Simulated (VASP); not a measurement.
Method: PBEsol GGA, VASP's PBE PAW potentials (set 64) (plane waves; VASP). For the first row: Run with 400 eV cut-off, 16×16×16 Γ-centred mesh, tetrahedra with Blöchl corrections, potentials Mg Al.

```csv
system,energy (eV/atom)
MgAl (space group R-3m),-2.8688
Mg (hcp),-1.7234
Al (fcc),-4.0930
```

The references are the elements' solids at the same level; no temperature or zero-point terms are added.

### Question
What is the formation energy per atom of MgAl?

### Answer
The references average (1×(-1.7234) + 1×(-4.0930))/2 = -2.9082 eV, so the formation energy is -2.8688 − (-2.9082) = 0.039 eV/atom.
